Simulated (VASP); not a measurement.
OSZICAR of a VASP run on VN:

**OSZICAR**
```
       N       E                     dE             d eps       ncg     rms          rms(c)
DAV:   1    -0.190200504068E+03   -0.19020E+03   -0.14983E-02  5824   0.628E-01    0.768E-01
DAV:   2    -0.190722074295E+03   -0.52157E+00   -0.14844E+00  5848   0.644E+00    0.808E+00
DAV:   3    -0.190193915051E+03    0.52816E+00   -0.13028E+00  5868   0.421E+00    0.973E-01
DAV:   4    -0.190195409075E+03   -0.14940E-02   -0.76505E-02  5540   0.969E-01    0.251E-01
DAV:   5    -0.190195834063E+03   -0.42499E-03   -0.66531E-03  5648   0.429E-01    0.270E-01
DAV:   6    -0.190195401233E+03    0.43283E-03   -0.21171E-03  5828   0.270E-01    0.543E-02
DAV:   7    -0.190195423027E+03   -0.21794E-04   -0.32661E-04  5728   0.102E-01    0.702E-02
DAV:   8    -0.190195390362E+03    0.32665E-04   -0.12821E-04  5712   0.695E-02    0.174E-02
DAV:   9    -0.190195391622E+03   -0.12609E-05   -0.20328E-05  5504   0.189E-02    0.114E-02
DAV:  10    -0.190195391189E+03    0.43348E-06   -0.39887E-06  3852   0.883E-03
   1 F= -.19019539E+03 E0= -.19019669E+03  d E =0.390636E-02
```

Q: Which electronic solver shows in the log?

A: It is blocked Davidson (ALGO = Normal, or the opening steps of other solvers). The INCAR had ALGO = Normal.

Q: How was spin treated?

A: Without spin polarisation: there is no mag entry.

Q: Can the final energy be trusted as converged?

A: The calculation finished and met its thresholds. It stopped with EDIFF = 1E-6, NELM = 100 (PBE GGA, plane waves, VASP's PBE PAW potentials (set 64)). This holds for the electrons only: it is a single-point run at fixed atoms, and the slab is not fully relaxed, with forces up to 0.53 eV/Å.

The cell is a thin slab with vacuum, built from VN (rock salt, which distorts at low temperature): (110) face. The run is not spin-polarised, so no magnetic state was tried.
